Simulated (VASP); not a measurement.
A convergence study with VASP on CsSnI3 (cubic perovskite): a few settings are varied, all else stays as given below, so the limit is that of these other settings. The cell's lengths are 1 % over those of the tabulated start and one atom is moved, so it is off equilibrium.

```xyz
5
Lattice="6.2822 0.0000 0.0000 0.0000 6.2822 0.0000 0.0000 0.0000 6.2822" Properties=species:S:1:pos:R:3 pbc="T T T"
Cs     0.0000     0.0000     0.0000
Sn     3.1411     3.1411     3.1411
I      3.1411     0.0000     3.1411
I      0.0000     3.1411     3.1411
I      3.2017     3.1411     0.0000
```

All values below come from PBE GGA, VASP's PBE PAW potentials (set 64) (plane waves; VASP). The last row used: ADDGRID = .TRUE., 500 eV cut-off, 4×4×4 Γ-centred mesh, Gaussian smearing of 0.050 eV, potentials Cs_sv Sn_d I.

Unless said otherwise, spin-orbit coupling is left out, though it shifts the bands of the heavy elements here. Gaps are read on the run's mesh, which can miss a band edge.

```json
[
 {"setting": "ADDGRID = unset, ENCUT = 200, PREC = Low", "E (eV/atom)": "…", "pressure (GPa)": "…", "largest force (eV/Å)": "0.011", "gap on the mesh (eV)": "0.479", "plane waves": "1622"},
 {"setting": "ADDGRID = unset, ENCUT = 200, PREC = Normal", "E (eV/atom)": "-2.7715", "pressure (GPa)": "-2.08", "largest force (eV/Å)": "0.012", "gap on the mesh (eV)": "0.478", "plane waves": "1622"},
 {"setting": "ADDGRID = .TRUE., ENCUT = 200, PREC = Normal", "E (eV/atom)": "-2.7714", "pressure (GPa)": "-2.08", "largest force (eV/Å)": "0.012", "gap on the mesh (eV)": "0.478", "plane waves": "1622"},
 {"setting": "ADDGRID = unset, ENCUT = 200, PREC = Accurate", "E (eV/atom)": "-2.7710", "pressure (GPa)": "-2.08", "largest force (eV/Å)": "0.012", "gap on the mesh (eV)": "0.479", "plane waves": "1622"},
 {"setting": "ADDGRID = .TRUE., ENCUT = 200, PREC = Accurate", "E (eV/atom)": "-2.7710", "pressure (GPa)": "-2.08", "largest force (eV/Å)": "0.012", "gap on the mesh (eV)": "0.479", "plane waves": "1622"},
 {"setting": "ADDGRID = unset, ENCUT = 300, PREC = Low", "E (eV/atom)": "-2.7958", "pressure (GPa)": "0.17", "largest force (eV/Å)": "0.011", "gap on the mesh (eV)": "0.467", "plane waves": "2968"},
 {"setting": "ADDGRID = unset, ENCUT = 300, PREC = Normal", "E (eV/atom)": "-2.7945", "pressure (GPa)": "0.10", "largest force (eV/Å)": "0.012", "gap on the mesh (eV)": "0.467", "plane waves": "2968"},
 {"setting": "ADDGRID = .TRUE., ENCUT = 300, PREC = Normal", "E (eV/atom)": "-2.7946", "pressure (GPa)": "0.10", "largest force (eV/Å)": "0.012", "gap on the mesh (eV)": "0.467", "plane waves": "2968"},
 {"setting": "ADDGRID = unset, ENCUT = 300, PREC = Accurate", "E (eV/atom)": "-2.7945", "pressure (GPa)": "0.10", "largest force (eV/Å)": "0.012", "gap on the mesh (eV)": "0.467", "plane waves": "2968"},
 {"setting": "ADDGRID = .TRUE., ENCUT = 300, PREC = Accurate", "E (eV/atom)": "-2.7945", "pressure (GPa)": "0.10", "largest force (eV/Å)": "0.012", "gap on the mesh (eV)": "0.467", "plane waves": "2968"},
 {"setting": "ADDGRID = unset, ENCUT = 400, PREC = Low", "E (eV/atom)": "…", "pressure (GPa)": "…", "largest force (eV/Å)": "0.011", "gap on the mesh (eV)": "0.468", "plane waves": "4632"},
 {"setting": "ADDGRID = unset, ENCUT = 400, PREC = Normal", "E (eV/atom)": "-2.7946", "pressure (GPa)": "0.15", "largest force (eV/Å)": "0.012", "gap on the mesh (eV)": "0.467", "plane waves": "4632"},
 {"setting": "ADDGRID = .TRUE., ENCUT = 400, PREC = Normal", "E (eV/atom)": "-2.7946", "pressure (GPa)": "0.15", "largest force (eV/Å)": "0.012", "gap on the mesh (eV)": "0.467", "plane waves": "4632"},
 {"setting": "ADDGRID = unset, ENCUT = 400, PREC = Accurate", "E (eV/atom)": "-2.7946", "pressure (GPa)": "0.15", "largest force (eV/Å)": "0.012", "gap on the mesh (eV)": "0.467", "plane waves": "4632"},
 {"setting": "ADDGRID = .TRUE., ENCUT = 400, PREC = Accurate", "E (eV/atom)": "-2.7946", "pressure (GPa)": "0.15", "largest force (eV/Å)": "0.012", "gap on the mesh (eV)": "0.467", "plane waves": "4632"},
 {"setting": "ADDGRID = unset, ENCUT = 500, PREC = Low", "E (eV/atom)": "-2.7954", "pressure (GPa)": "0.14", "largest force (eV/Å)": "0.012", "gap on the mesh (eV)": "0.468", "plane waves": "6355"},
 {"setting": "ADDGRID = unset, ENCUT = 500, PREC = Normal", "E (eV/atom)": "-2.7947", "pressure (GPa)": "0.16", "largest force (eV/Å)": "0.012", "gap on the mesh (eV)": "0.467", "plane waves": "6355"},
 {"setting": "ADDGRID = .TRUE., ENCUT = 500, PREC = Normal", "E (eV/atom)": "-2.7947", "pressure (GPa)": "0.16", "largest force (eV/Å)": "0.012", "gap on the mesh (eV)": "0.467", "plane waves": "6355"},
 {"setting": "ADDGRID = unset, ENCUT = 500, PREC = Accurate", "E (eV/atom)": "-2.7947", "pressure (GPa)": "0.16", "largest force (eV/Å)": "0.012", "gap on the mesh (eV)": "0.467", "plane waves": "6355"},
 {"setting": "ADDGRID = .TRUE., ENCUT = 500, PREC = Accurate", "E (eV/atom)": "-2.7947", "pressure (GPa)": "0.16", "largest force (eV/Å)": "0.012", "gap on the mesh (eV)": "0.467", "plane waves": "6355"}
]
```

Question: Fill in the missing entries.

Answer: 
- ADDGRID = unset, ENCUT = 200, PREC = Low, E (eV/atom): -2.7725
- ADDGRID = unset, ENCUT = 200, PREC = Low, pressure (GPa): -2.01
- ADDGRID = unset, ENCUT = 400, PREC = Low, E (eV/atom): -2.7959
- ADDGRID = unset, ENCUT = 400, PREC = Low, pressure (GPa): 0.23

Left out are rungs that failed or repeat a setting and relaxations that didn't move; long series are thinned to 24 rows.

The compound is CsSnI3 in the cubic perovskite structure, the ideal cubic form; the compound distorts at low or room temperature. The cell was not relaxed at this level, it is distorted from the ideal structure.
